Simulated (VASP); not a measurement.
Data:

```yaml
crystal:
  lattice:
    - [0.00000, 2.64044, 2.64044]
    - [2.64044, 0.00000, 2.64044]
    - [2.64044, 2.64044, 0.00000]
  atoms:
    - { symbol: Yb, position: [0.00000, 0.00000, 0.00000] }
```

Computed with PBEsol GGA, VASP's PBE PAW potentials (set 64) (plane waves; VASP 6.6.1). Numerical set-up: 480 eV cut-off, 8×8×8 Γ-centred mesh, Gaussian smearing of 0.050 eV, potentials Yb_2.

The 4f electrons are frozen in the core of the potential as a full shell (divalent Yb), so the shift towards trivalent Yb under pressure is missing.

Each relaxation starts from this fcc cell; other phases were not tried, though real Yb is bcc at 10 and 15 GPa.

### Question
The cell is relaxed at 10 GPa. What happens?

### Answer
The volume per atom goes from 36.82 to 25.89 Å³ (-29.7 %), and the cell becomes a = b = c = 4.6963 Å, α = β = γ = 90.00°, space group Fm-3m.

### Question
The cell is relaxed at 15 GPa. What happens?

### Answer
The volume per atom goes from 36.82 to 22.62 Å³ (-38.6 %), and the cell becomes a = 4.4891 Å, b = 4.4891 Å, c = 4.4891 Å, α = 90.00°, β = 90.00°, γ = 90.00°, space group Fm-3m.

Failed runs are left out, and for metals the shear rows, which the mesh's noise covers.

The compound is Yb in the fcc structure.
